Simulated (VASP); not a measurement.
```
CELL_PARAMETERS angstrom
      3.62900     0.00000     0.00000
      0.00000     3.62900     0.00000
      0.00000     0.00000     3.62900
ATOMIC_POSITIONS crystal
  Zn 0.50000 0.50000 0.50000
  Yb 0.00000 0.00000 0.00000
```
Starting moments (μB, in the order of the record's atoms Zn Yb): 0.0 1.0.

Calculation: PBEsol GGA, VASP's PBE PAW potentials (set 64) (plane waves; VASP). Numerical set-up: 300 eV cut-off, 7×7×7 Γ-centred mesh, Fermi-Dirac smearing of 0.10 eV, potentials Zn Yb.

At this cut-off the stress carries a Pulay error, which pulls relaxed volumes low. Energy and stress use the plane-wave basis of the starting cell.

Q: The ions, cell shape and volume are relaxed. Which structure does the run end with?

A: 
```
CELL_PARAMETERS angstrom
      3.50969     0.00000     0.00000
      0.00000     3.50969     0.00000
      0.00000     0.00000     3.50969
ATOMIC_POSITIONS crystal
  Zn 0.50000 0.50000 0.50000
  Yb 0.00000 0.00000 0.00000
```
Space group Pm-3m (221), at a tolerance of 0.03 Å. The cell ends with 0.00 μB, on the sites 0.00 0.00 μB.

Q: How do energy and volume change from the first to the last step?

A: The energy (σ→0) changes by -50.0 meV/atom and the volume by -9.5 %, in 15 ionic steps. The pressures are noisy: steps 10 and 12 have the same volume, but 0.69 and -1.10 GPa. Step 3, at a smaller volume, lies slightly lower in energy than the last step, so the final volume is only roughly that of the minimum.

```json
[
 {"step": "1", "E(σ→0) (eV)": "-6.0269", "max force (eV/Å)": "0.000", "pressure (GPa)": "-6.44", "volume (Å³)": "47.79"},
 {"step": "2", "E(σ→0) (eV)": "-6.1186", "max force (eV/Å)": "0.000", "pressure (GPa)": "1.86", "volume (Å³)": "41.46"},
 {"step": "3", "E(σ→0) (eV)": "-6.1274", "max force (eV/Å)": "0.000", "pressure (GPa)": "0.70", "volume (Å³)": "42.99"},
 {"step": "4", "E(σ→0) (eV)": "-6.1264", "max force (eV/Å)": "0.000", "pressure (GPa)": "1.97", "volume (Å³)": "43.40"},
 {"step": "5", "E(σ→0) (eV)": "-6.0969", "max force (eV/Å)": "0.000", "pressure (GPa)": "-1.86", "volume (Å³)": "45.56"},
 {"step": "6", "E(σ→0) (eV)": "-6.1167", "max force (eV/Å)": "0.000", "pressure (GPa)": "-2.53", "volume (Å³)": "44.48"},
 {"step": "7", "E(σ→0) (eV)": "-6.1233", "max force (eV/Å)": "0.000", "pressure (GPa)": "-1.16", "volume (Å³)": "43.87"},
 {"step": "8", "E(σ→0) (eV)": "-6.1245", "max force (eV/Å)": "0.000", "pressure (GPa)": "0.32", "volume (Å³)": "43.69"},
 {"step": "9", "E(σ→0) (eV)": "-6.1240", "max force (eV/Å)": "0.000", "pressure (GPa)": "-1.11", "volume (Å³)": "43.77"},
 {"step": "10", "E(σ→0) (eV)": "-6.1246", "max force (eV/Å)": "0.000", "pressure (GPa)": "0.69", "volume (Å³)": "43.63"},
 {"step": "11", "E(σ→0) (eV)": "-6.1249", "max force (eV/Å)": "0.000", "pressure (GPa)": "-1.23", "volume (Å³)": "43.65"},
 {"step": "12", "E(σ→0) (eV)": "-6.1251", "max force (eV/Å)": "0.000", "pressure (GPa)": "-1.10", "volume (Å³)": "43.63"},
 {"step": "13", "E(σ→0) (eV)": "-6.1254", "max force (eV/Å)": "0.000", "pressure (GPa)": "-0.71", "volume (Å³)": "43.57"},
 {"step": "14", "E(σ→0) (eV)": "-6.1260", "max force (eV/Å)": "0.000", "pressure (GPa)": "-0.38", "volume (Å³)": "43.46"},
 {"step": "15", "E(σ→0) (eV)": "-6.1269", "max force (eV/Å)": "0.000", "pressure (GPa)": "-0.06", "volume (Å³)": "43.23"}
]
```

The structure comes from a measured YbZn entry of the Crystallography Open Database, whose conditions weren't checked. This run relaxes it. Symmetry was kept, so distortions that lower it aren't found. The run is one of a series of settings (EDIFFG = -0.01, IBRION = 2, ISIF = 3, NSW = 50 against the base run), some of them coarse on purpose.
